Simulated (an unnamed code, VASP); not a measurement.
## PtSe2: VASP beside the unnamed code

Aim: how closely do two programs agree when they are given the same cell, functional and k mesh? Of the first pair: The structure shown is the start of the unnamed-code relaxation below; VASP solves that cell, so the two are compared at the walk's first step.

Calculated with the unnamed code; plane waves, with VASP 6.6.1 beside it; PBE.

### Step 1. Set-up

The cell holds 3 atoms: 1 Pt and 2 Se. Its edges and angles: a = 3.650 Å, b = 3.650 Å, c = 29.927 Å, α = 90.0°, β = 90.0°, γ = 120.0°. Vacuum lies along c. The height across the vacuum is the one that the program set for its solve, not the one typed.

### Step 2. The unnamed code: relaxation, PBE

The unnamed code runs on its PAW soft_1 files.

The two programs are compared at the cell with which this relaxation starts, whose forces are those of its first step.

input.yaml

```yaml
crystal:
  lattice:
    - [3.65, 0.0, 0.0]
    - [-1.825, 3.16099, 0.0]
    - [0.0, 0.0, 20.0]
  atoms:
    - { symbol: Pt, position: [0.0, 0.0, 0.5] }
    - { symbol: Se, position: [0.333333, 0.666667, 0.57659] }
    - { symbol: Se, position: [0.666667, 0.333333, 0.42341] }
  periodic: [true, true, false]
kpoints:
  mp_grid: { grid: [6, 6, 1] }
hamiltonian:
  xc: pbe
  pseudopotentials: { kind: paw, paw: { folder: soft_1 } }
scf:
  occupations: { method: gaussian, width: 0.1 }
output:
  forces: true
  stress: true
  eigenvalues: true
relax:
  adjacent_minimum: "off"
  f_tol: 0.05
  max_steps: 80
  cell: { stress_2d_tol: 0.02 }
```

Started as:

```
$ dft run input.yaml --threads 4 --pin off --max-ram 16384MiB --backend cpu --events-out ev --progress --plain --runs-dir out
```

Numbers of over 12 decimals in the logs are rounded to 6 here.

Output:

```text
Warning: crystal.periodic: the lattice vector that does not repeat stood 0.000° off the slab's normal, 20.000 Å along it as the deck builds it. The run solves the slab on a vector along the normal, 29.927 Å long, with every atom where it was (on the deck's vector they left 16.94 Å outside them, and the widest stretch free of ions among them is 1.53 Å). A fractional position that the run reports is one of the run's ce [...]
Warning: the atoms were moved onto the symmetric positions of the space group found under crystal.symmetry.tolerance 1.0e-5 (fractional; no operation is sought that the atoms, as they stand in a round, miss by more than twice it, and no atom is moved by as much as it), and the run uses the moved positions. Before a round's move an operation carried an atom to 3.65e-6 Å from where it should land, the largest such dist [...]
[...]
SCF iter   2: F=—  HF=-23464.069785 eV  |F-HF|=—  |Δ(HF+E_count)|=   9.19e-5  Δρ=3.79e-4  dr2=5.45e-4  ethr=2.16e-6  ⟨swp⟩=3.0  Hψ=318  notcnv=0
SCF iter   3: F=—  HF=-23464.069719 eV  |F-HF|=—  |Δ(HF+E_count)|=   6.59e-5  Δρ=2.25e-4  dr2=1.18e-4  ethr=1.09e-6  ⟨swp⟩=2.9  Hψ=302  notcnv=0
SCF iter   4: F=—  HF=-23464.069809 eV  |F-HF|=—  |Δ(HF+E_count)|=   8.94e-5  Δρ=9.07e-5  dr2=1.72e-5  ethr=2.37e-7  ⟨swp⟩=2.1  Hψ=291  notcnv=0
SCF iter   5: F=—  HF=-23464.069809 eV  |F-HF|=—  |Δ(HF+E_count)|=   7.52e-7  Δρ=1.94e-5  dr2=7.41e-7  ethr=3.44e-8  ⟨swp⟩=3.1  Hψ=369  notcnv=0
SCF iter   6: F=-23464.069810 eV  HF=-23464.069810 eV  |F-HF|=1.68e-9  |Δ(HF+E_count)|=   3.36e-7  Δρ=2.59e-6  dr2=2.63e-8  ethr=4.36e-10  ⟨swp⟩=12.6  Hψ=1185  notcnv=0
SCF 4 converged in 6 iterations: F = -23464.069810 eV  dr2 = 2.63e-8
relax step   4: F+E_penalty+E_count = -23464.06980962 eV  Δ(F+E_penalty+E_count) = -2.504e-3 eV  max|allowed force component| = 9.726e-3 eV/Å  Δτ_max = 0.0180 Å  P = +0.031 N/m  Ω = 364.499 Å³  energy of the carried Pulay correction = -7.010e-4 eV  fix = [c, alpha, beta]  reactions: c +0.000 N/m  (6 SCF iters, dr2 threshold 2.18e-7 eV, accepted)
[...]
relax step   5: F+E_penalty+E_count = -23464.06981718 eV  Δ(F+E_penalty+E_count) = -7.552e-6 eV  max|allowed force component| = 4.039e-4 eV/Å  Δτ_max = 0.0007 Å  P = +0.002 N/m  Ω = 364.528 Å³  energy of the carried Pulay correction = -7.021e-4 eV  fix = [c, alpha, beta]  reactions: c +0.000 N/m  (6 SCF iters, dr2 threshold 1.40e-9 eV, accepted)
[...]
relax step   6: F+E_penalty+E_count = -23464.07068039 eV  Δ(F+E_penalty+E_count) = -8.632e-4 eV  max|allowed force component| = 2.202e-4 eV/Å  Δτ_max = 0.0000 Å  P = +0.003 N/m  Ω = 364.528 Å³  fix = [c, alpha, beta]  reactions: c +0.000 N/m  stress off target by 2.85e-3 N/m on what of the cell is left free  SCF on the basis re-selected at this cell (its energy is not comparable with the rows above)  (9 SCF iters)
basis re-selected at this cell: Δ(F+E_penalty+E_count) = -8.632e-4 eV, ΔP = +0.001 N/m vs the last step (what re-selecting the basis moved, of the pressure what is left beyond the Pulay correction that the steps carried, after the strain that the cell walked since its last selection, with what the two solves' SCF thresholds leave and, on support functions, any second-order correction that the steps lacked; it is no measure of the basis error at this ecutwfc). The dense FFT grid was sized anew with the basis: this SCF ran on 27×27×216 points, the steps before it on 25×25×216, so part of this shift can come from that change (see relax.cell in the input reference). [rest of the remark cut]
SCF converged after 9 iterations
Free energy (F): -23464.070680 eV
Harris-Foulkes:  -23464.070680 eV  (|F-HF|=1.46e-11)
Internal energy: -23464.070680 eV  (E = F + TS)
E sigma→0 (E₀):  -23464.070680 eV
Fermi energy:    -4.910321 eV
--- Per-component energies (eV) ---
  E_band       = -1847.216107
  E_kinetic    = 815.491838
  E_local      = -121596.481890  (includes V_loc(G=0)·N_el)
  E_nonlocal   = -504.459526
  E_hartree    = 60292.166887
  E_xc         = -401.706378
  E_vxc        = -451.005336  (∫ρ·V_xc dr)
  E_paw        = -13744.486553  (= ΣΔE_a)
  E_vpaw       = -695.095241  (= ΣTr[D̂ρ^β])
  E_aug_tail   = 0.000358  (compensation charges beyond the density's cutoff)
  E_ewald      = 51675.404583
  E_smearing   = -0.000000  (= −TS)
  E_closure    = 0.000000  (closes the sum)
  Σ components = -23464.070680   (vs F -23464.070680, Δ=0.00e0)
--- Forces (eV/Å), atoms counted from 1 ---
  atom   1  Pt     0.00000000     0.00000000     0.00000000
  atom   2  Se    -0.00000000    -0.00000000    -0.00022016
  atom   3  Se     0.00000000     0.00000000     0.00022016
  max |Σ_I F_I| component: 0.00e0 eV/Å
--- 2D stress c σ (N/m, compression-positive) ---
        0.002846      -0.000000      -0.000000
        0.000000       0.002846       0.000000
       -0.000000       0.000000       0.000000
  P = ½ c Tr σ = 0.0028 N/m
--- Band table (eV; the first three rows and the last of 7) ---
  k-point 0: bands = ["-104.1869", "-58.3421", "-58.3421", "-58.2619", "-53.0640", "-53.0640", "-53.0625", "-53.0625", "-53.0276", "-53.0276", "-53.0248", "-53.0248", "-53.0126", "-53.0122", "-19.6429", "-17.8680", "-10.7442", "-10.7442", "-10.6963", "-8.5042", "-8.5042", "-6.9181", "-6.2777", "-5.7450", "-5.7450", "-2.7864", "-2.7864", "-1.2135 (-1.2136°)", "-0.4616", "-0.1320"]
  k-point 1: bands = ["-104.1868", "-58.3442", "-58.3427", "-58.2618", "-53.0638", "-53.0637", "-53.0628", "-53.0625", "-53.0273", "-53.0271", "-53.0254", "-53.0249", "-53.0125", "-53.0122", "-19.3624", "-17.8934", "-10.7592", "-10.5794", "-10.4260", "-8.9822", "-8.6731", "-7.6331", "-5.9255", "-5.8683", "-5.8176", "-4.0753", "-3.0928", "-0.3875 (-0.3879°)", "-0.0533", "0.5045"]
  k-point 2: bands = ["-104.1867", "-58.3486", "-58.3439", "-58.2615", "-53.0636", "-53.0634", "-53.0631", "-53.0625", "-53.0268", "-53.0267", "-53.0260", "-53.0253", "-53.0123", "-53.0122", "-18.6886", "-17.9612", "-11.0067", "-10.3256", "-10.2034", "-9.4660", "-8.6185", "-7.9545", "-7.0546", "-6.5774", "-6.2518", "-3.9468", "-3.1345", "-0.7371", "0.7720", "1.0352"]
  k-point 6: bands = ["-104.1867", "-58.3484", "-58.3484", "-58.2613", "-53.0636", "-53.0633", "-53.0633", "-53.0622", "-53.0278", "-53.0259", "-53.0259", "-53.0251", "-53.0121", "-53.0121", "-18.0339", "-18.0339", "-10.9131", "-10.4942", "-10.4942", "-9.0957", "-9.0957", "-8.1924", "-7.8905", "-6.6755", "-6.6755", "-3.9191", "-3.9191", "0.3700", "2.4456", "2.4456"]
  ° read free of the cell's end (the report's vacuum.weakly_bound_levels)
--- Relaxed structure (5 steps of the walk, 5 accepted, 1 SCFs on fresh bases) ---
  F+E_penalty+E_count = -23464.07068039 eV   max|allowed force component| = 2.202e-4 eV/Å   (the final SCF, on the basis selected at the relaxed cell)
  cell:  # Å, volume = 364.5280 Å³
    - [3.750309, 0.0, 0]
    - [-1.875155, 3.247863, 0]
    - [0, 0, 29.927200]
  atoms:
    - { symbol: Pt, position: [0, 0, 0.334144] }
    - { symbol: Se, position: [0.333333, 0.666667, 0.377774] }
    - { symbol: Se, position: [0.666667, 0.333333, 0.290514] }
```

The job ended after 7.7 s (4 threads of Arm Neoverse V2, shared host; peak memory 0.69 GiB).

### Step 3. VASP: single point, PBE, start cell, pair 1

The same cell, functional, mesh and smearing now go to VASP, with its own data sets.

Lines of VASP's logs that name or quote its potential files are left out.

INCAR

```
SYSTEM = PtSe2
PREC = Accurate
ENCUT = 400
EDIFF = 1E-06
NELM = 120
ISMEAR = 0
SIGMA = 0.1
LREAL = .FALSE.
ALGO = Normal
GGA = PE
NBANDS = 17
LASPH = .TRUE.
LORBIT = 11
LWAVE = .FALSE.
LCHARG = .FALSE.
ISIF = 2
LDIPOL = .TRUE.
IDIPOL = 3
DIPOL = 0.5 0.5 0.334
LVHAR = .TRUE.
GGA_COMPAT = .FALSE.
EFERMI = MIDGAP
NELMDL = -8
KPAR = 2
```

POSCAR

```
PtSe2
1.0
    3.6499980000      0.0000000000      0.0000000000
   -1.8249990000      3.1609910000      0.0000000000
    0.0000000000      0.0000000000     29.9272000000
Pt Se
1 2
Direct
    0.0000000000      0.0000000000      0.3341441899
    0.3333334388      0.6666668776      0.3853283969
    0.6666667194      0.3333334388      0.2829599829
```

KPOINTS

```
Automatic mesh
0
Gamma
6 6 1
0 0 0
```

PAW data sets: Pt and Se (PBE family, release 64).

Started as:

```
$ mpirun -np 2 vasp_std
```

Output:

```text
[banner, memory and clock lines left out]
running    2 mpi-ranks, on    1 nodes
 distrk:  each k-point on    1 cores,    2 groups
 distr:  one band on    1 cores,    1 groups

 POSCAR found type information on POSCAR PtSe
 POSCAR found :  2 types and       3 ions
 LDA part: xc-table for (Slater+PW92), standard interpolation
 POSCAR, INCAR and KPOINTS ok, starting setup
 FFT: planning ... GRIDC
 FFT: planning ... GRID_SOFT
 FFT: planning ... GRID
 WAVECAR not read
 entering main loop
       N       E                     dE             d eps       ncg     rms          rms(c)
DAV:   1     0.160498065738E+03    0.16050E+03   -0.61514E+03   238   0.745E+02
DAV:   2     0.313834220359E+01   -0.15736E+03   -0.15200E+03   396   0.148E+02
DAV:   3    -0.144453213325E+02   -0.17584E+02   -0.17424E+02   295   0.641E+01
DAV:   4    -0.147654988250E+02   -0.32018E+00   -0.31966E+00   307   0.100E+01
DAV:   5    -0.147705886963E+02   -0.50899E-02   -0.50875E-02   331   0.122E+00
DAV:   6    -0.147707693712E+02   -0.18067E-03   -0.18060E-03   307   0.223E-01
DAV:   7    -0.147707793808E+02   -0.10010E-04   -0.10009E-04   354   0.476E-02
DAV:   8    -0.147707795743E+02   -0.19351E-06   -0.19352E-06   282   0.546E-03    0.105E+01
DAV:   9    -0.142246525038E+02    0.54613E+00   -0.44438E+00   270   0.195E+01    0.630E+00
DAV:  10    -0.139865608732E+02    0.23809E+00   -0.13494E+00   273   0.115E+01    0.286E+00
DAV:  11    -0.139473654291E+02    0.39195E-01   -0.97101E-02   296   0.277E+00    0.694E-01
DAV:  12    -0.139437904632E+02    0.35750E-02   -0.21572E-02   296   0.122E+00    0.230E-01
DAV:  13    -0.139437821727E+02    0.82905E-05   -0.21437E-03   304   0.310E-01    0.927E-02
DAV:  14    -0.139437743874E+02    0.77852E-05   -0.61901E-05   313   0.543E-02    0.476E-02
DAV:  15    -0.139437662847E+02    0.81027E-05   -0.66875E-05   305   0.647E-02    0.109E-02
DAV:  16    -0.139437938565E+02   -0.27572E-04   -0.78435E-06   278   0.164E-02    0.652E-03
DAV:  17    -0.139438893489E+02   -0.95492E-04   -0.42069E-05   252   0.221E-02    0.617E-03
DAV:  18    -0.139439012577E+02   -0.11909E-04   -0.10515E-06   250   0.543E-03    0.309E-03
DAV:  19    -0.139439364259E+02   -0.35168E-04   -0.19364E-06   213   0.653E-03    0.227E-03
DAV:  20    -0.139439454163E+02   -0.89904E-05   -0.21940E-07   249   0.346E-03    0.871E-04
DAV:  21    -0.139439584360E+02   -0.13020E-04   -0.48503E-07   222   0.221E-03    0.640E-04
DAV:  22    -0.139439622713E+02   -0.38354E-05   -0.70559E-08   241   0.121E-03    0.259E-04
DAV:  23    -0.139439652457E+02   -0.29743E-05   -0.56676E-08   240   0.629E-04    0.238E-04
DAV:  24    -0.139439658959E+02   -0.65021E-06   -0.21354E-08   249   0.344E-04
   1 F= -.13943966E+02 E0= -.13943966E+02  d E =-.283080E-12
```

OUTCAR, selected parts (step 3):

```text
ion  position               nearest neighbor table
   1  0.000  0.000  0.334-   2 2.61   2 2.61   3 2.61   3 2.61   3 2.61   2 2.61
   2  0.333  0.667  0.385-   1 2.61   1 2.61   1 2.61
   3  0.667  0.333  0.283-   1 2.61   1 2.61   1 2.61

  LATTYP: Found a hexagonal cell.
 ALAT       =     3.6499980000
 C/A-ratio  =     8.1992373694

 Subroutine GETGRP returns: Found 12 space group operations
 (whereof  6 operations were pure point group operations)

The static configuration has the point symmetry C_3v.
 The point group associated with its full space group is D_3d.

 Found      7 irreducible k-points:

   k-points           NKPTS =      7   k-points in BZ     NKDIM =      7   number of bands    NBANDS=     17

   dimension x,y,z NGX =    24 NGY =   24 NGZ =  196
   dimension x,y,z NGXF=    48 NGYF=   48 NGZF=  392

   ENCUT  =  400.0 eV  29.40 Ry    5.42 a.u.   5.95  5.95 48.80*2*pi/ulx,y,z

   NELECT =      22.0000    total number of electrons

 k-points in reciprocal lattice and weights: Automatic mesh
   0.00000000  0.00000000  0.00000000       0.028
   0.16666667  0.00000000  0.00000000       0.167
   0.33333333  0.00000000  0.00000000       0.167
   0.50000000  0.00000000  0.00000000       0.083
   0.16666667  0.16666667  0.00000000       0.167
   0.33333333  0.16666667  0.00000000       0.333
   0.33333333  0.33333333  0.00000000       0.056

 dipolmoment           0.000000      0.000000      0.000011 electrons x Angstroem

 average (electrostatic) potential at core
       1 -77.5382       2 -61.6955       3 -61.6956

 E-fermi :  -2.7957

 k-point     1 :       0.0000    0.0000    0.0000
  band No.  band energies     occupation
    ...
      7      -6.1063      2.00000
      8      -5.3027      2.00000
      9      -4.7038      2.00000
     10      -3.2971      2.00000
     11      -3.2971      2.00000
     12      -1.0881      0.00000
     13      -1.0881      0.00000
     14       0.5542      0.00000
     15       1.5514      0.00000
     16       1.8853      0.00000
    ...

 k-point     2 :       0.1667    0.0000    0.0000
  band No.  band energies     occupation
    ...
      7      -6.2093      2.00000
      8      -5.6935      2.00000
      9      -4.3606      2.00000
     10      -3.7901      2.00000
     11      -3.3613      2.00000
     12      -2.2723      0.00000
     13      -1.3502      0.00000
     14       1.4217      0.00000
     15       1.9397      0.00000
     16       2.3270      0.00000
    ...

 k-point     3 :       0.3333    0.0000    0.0000
  band No.  band energies     occupation
    ...
      7      -5.9786      2.00000
      8      -5.9170      2.00000
      9      -5.2141      2.00000
     10      -4.2728      2.00000
     11      -3.9954      2.00000
     12      -2.0710      0.00000
     13      -1.4547      0.00000
     14       1.1258      0.00000
     15       2.5455      0.00000
     16       3.0965      0.00000
    ...

  Total       -1.5593799     -1.5593800     -5.1428433      0.0000000      0.0000000      0.0000000
  in kB       -7.2357000     -7.2357001    -23.8633769      0.0000000      0.0000000      0.0000000
  external PRESSURE =     -12.7782590 kB  Pullay stress =       0.0000000 kB

  energy-cutoff  :      400.00
  volume of cell :      345.29
      direct lattice vectors                 reciprocal lattice vectors
     3.649998000  0.000000000  0.000000000     0.273972753  0.158178242  0.000000000
    -1.824999000  3.160991000  0.000000000     0.000000000  0.316356484  0.000000000
     0.000000000  0.000000000 29.927200000     0.000000000  0.000000000  0.033414419

 POSITION                                       TOTAL-FORCE (eV/Angst)
 -----------------------------------------------------------------------------------
      0.00000      0.00000     10.00000         0.000000      0.000000     -0.000000
     -0.00000      2.10733     11.53180        -0.000000     -0.000000     -1.670179
      1.82500      1.05366      8.46820         0.000000      0.000000      1.670179
 -----------------------------------------------------------------------------------
    total drift:                               -0.000000     -0.000344      0.000126

  FREE ENERGIE OF THE ION-ELECTRON SYSTEM (eV)
  ---------------------------------------------------
  free  energy   TOTEN  =       -13.9439658959 eV

  energy  without entropy=      -13.9439658959  energy(sigma->0) =      -13.94396590

 vacuum level on the upper side and lower side of the slab         1.921         1.921

 total charge
# of ion       s       p       d       tot
------------------------------------------
    1        0.620   0.565   7.937   9.122
    2        1.482   2.201   0.041   3.724
    3        1.482   2.201   0.041   3.724
--------------------------------------------------
tot          3.584   4.967   8.019  16.570

[... 3 further parts left out ...]
```

The run ends at a pressure of -1.28 GPa, with forces up to 1.7 eV/Å.

### Step 4. Comparison

Known differences besides the potentials themselves: the unnamed code cuts the interaction across the vacuum, VASP repeats the sheet with a dipole correction (LDIPOL); the data sets hold 50 valence electrons in the unnamed code (on its PAW soft_1 files) and 22 in VASP; the unnamed code takes its cutoff from its data sets, VASP runs at 400 eV. Total energies have different zeros and are not compared.

Forces (eV/Å; atoms numbered as in POSCAR):

```csv
atom,"unnamed code x, y, z","VASP x, y, z"
Pt1,"0.000, 0.000, 0.000","0.000, 0.000, 0.000"
Se2,"0.000, 0.000, -1.668","0.000, 0.000, -1.670"
Se3,"0.000, 0.000, 1.668","0.000, 0.000, 1.670"
```

The forces differ by 1.2 meV/Å r.m.s., which is 0.2 % of the r.m.s. force of 0.787 eV/Å (both taken over all components). Where the cell holds vacuum, a pressure given here is an average over it and none of the material.

### Step 5. The unnamed code: relaxation, PBE

This run makes the geometry at which the two programs are then compared.

The structure compared here is the end of the unnamed-code relaxation.

This is the run of step 2 again, met here at its other cell.

### Step 6. VASP: single point, PBE, relaxed cell, pair 2

The same cell, functional, mesh and smearing now go to VASP, with its own data sets.

INCAR is that of step 3.

POSCAR

```
PtSe2
1.0
    3.7503094601      0.0000000000      0.0000000000
   -1.8751547300      3.2478632645      0.0000000000
    0.0000000000      0.0000000000     29.9272000000
Pt Se
1 2
Direct
    0.0000000000      0.0000000000      0.3341441899
    0.3333333333      0.6666666667      0.3777740492
    0.6666666667      0.3333333333      0.2905143306
```

KPOINTS is that of step 3.

Started as:

```
$ mpirun -np 2 vasp_std
```

Output:

```text
[... set-up lines as in an earlier step ...]
 entering main loop
       N       E                     dE             d eps       ncg     rms          rms(c)
DAV:   1     0.161573553605E+03    0.16157E+03   -0.57615E+03   238   0.728E+02
DAV:   2     0.413591220218E+01   -0.15744E+03   -0.15200E+03   415   0.142E+02
DAV:   3    -0.148363195386E+02   -0.18972E+02   -0.18871E+02   303   0.660E+01
DAV:   4    -0.151434855600E+02   -0.30717E+00   -0.30654E+00   292   0.100E+01
[...]
DAV:  24    -0.142953378125E+02   -0.28621E-05   -0.10998E-07   237   0.122E-03    0.322E-04
DAV:  25    -0.142953389811E+02   -0.11686E-05   -0.52700E-08   247   0.972E-04    0.103E-03
DAV:  26    -0.142953395006E+02   -0.51951E-06   -0.17226E-08   250   0.618E-04
   1 F= -.14295340E+02 E0= -.14295340E+02  d E =-.164768E-31
```

Parts of OUTCAR (step 6):

```text
  Total       -0.0316163     -0.0316163     -0.0291150     -0.0000000      0.0000000      0.0000000
  in kB       -0.1389603     -0.1389603     -0.1279665     -0.0000000      0.0000000      0.0000000
  external PRESSURE =      -0.1352957 kB  Pullay stress =       0.0000000 kB

 POSITION                                       TOTAL-FORCE (eV/Angst)
 -----------------------------------------------------------------------------------
      0.00000      0.00000     10.00000         0.000000     -0.000000      0.000000
     -0.00000      2.16524     11.30572         0.000000     -0.000000     -0.000465
      1.87515      1.08262      8.69428        -0.000000      0.000000      0.000465
 -----------------------------------------------------------------------------------
    total drift:                               -0.000000      0.000000      0.000046

  FREE ENERGIE OF THE ION-ELECTRON SYSTEM (eV)
  ---------------------------------------------------
  free  energy   TOTEN  =       -14.2953395006 eV

  energy  without entropy=      -14.2953395006  energy(sigma->0) =      -14.29533950

[... 1 part as in an earlier step ...]

[... 2 further parts left out ...]
[key lines of the parts left out:]
E-fermi :  -3.0601
```

The run ends at a pressure of -0.01 GPa, with forces up to 4.7e-4 eV/Å.

### Step 7. Side by side

What differs besides the data sets and the points named for the pairs above, as far as they apply: the data sets hold 50 valence electrons in the unnamed code (on its PAW soft_1 files) and 22 in VASP. Total energies have different zeros and are not compared.

The two programs side by side:

| quantity | unnamed code | VASP | difference |
| --- | --- | --- | --- |
| gap on the k mesh (eV) | 1.670 | 1.663 | +0.007 |

A gap on the mesh is an upper bound, since the band edges may lie between its points; neither run holds spin-orbit coupling, which can move the band edges of a compound of Pt. Where the cell holds vacuum, a pressure given here is an average over it and none of the material.

[end of part 1 of 2]

[Lines on the potential files, build, host, timing and source positions are cut from VASP's logs without a mark.]

[Logs are printed without paths, hosts, clocks, repeated set-up lines and the standing remarks that a program may print on its own settings, such as how far it seeks lower states.]

[Hosts, paths, dates, database ids (printed as entryN), source tags and the programs' standing remarks are cut or masked in the printed files.]

[VASP runs that did not converge can be left out without a line of their own.]
